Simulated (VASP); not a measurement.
Harmonic phonons of Pt3Ti (L1_2) from finite displacements in a 2×2×2 supercell. Mesh and cut-off are the supercell's.

Consider the following.

```
Pt3Ti
1.0
    3.87593     0.00000     0.00000
    0.00000     3.87593     0.00000
    0.00000     0.00000     3.87593
Ti Pt
1 3
Direct
  0.00000   0.00000   0.00000
  0.00000   0.50000   0.50000
  0.50000   0.00000   0.50000
  0.50000   0.50000   0.00000
```

These are LDA (Ceperley-Alder, Perdew-Zunger), VASP's LDA PAW potentials (set 64) (plane waves; VASP) values and carry that method's errors. Numerical set-up: 400 eV cut-off, 3×3×3 Γ-centred mesh, first-order Methfessel-Paxton smearing of 0.10 eV, potentials Ti_sv Pt.

The supercell is small, so branches between its commensurate points are interpolated roughly.

### Question
Give the frequencies (cm⁻¹; imaginary ones negative) at the high-symmetry points.

### Answer

| branch | Γ | X | M | R |
|---|---|---|---|---|
| 1 | 0 | 92 | 73 | 66 |
| 2 | 0 | 92 | 113 | 66 |
| 3 | 0 | 101 | 113 | 66 |
| 4 | 106 | 101 | 114 | 119 |
| 5 | 106 | 117 | 118 | 119 |
| 6 | 106 | 144 | 118 | 135 |
| 7 | 161 | 151 | 153 | 135 |
| 8 | 161 | 165 | 173 | 135 |
| 9 | 161 | 165 | 191 | 180 |
| 10 | 179 | 191 | 216 | 180 |
| 11 | 179 | 191 | 216 | 180 |
| 12 | 179 | 259 | 225 | 217 |
The highest frequency is 259 cm⁻¹. No branch is imaginary beyond numerical noise (20 cm⁻¹), so no instability shows on this path; only the points that fit the supercell are exact.

The compound is Pt3Ti in the L1_2 structure. It was relaxed first.
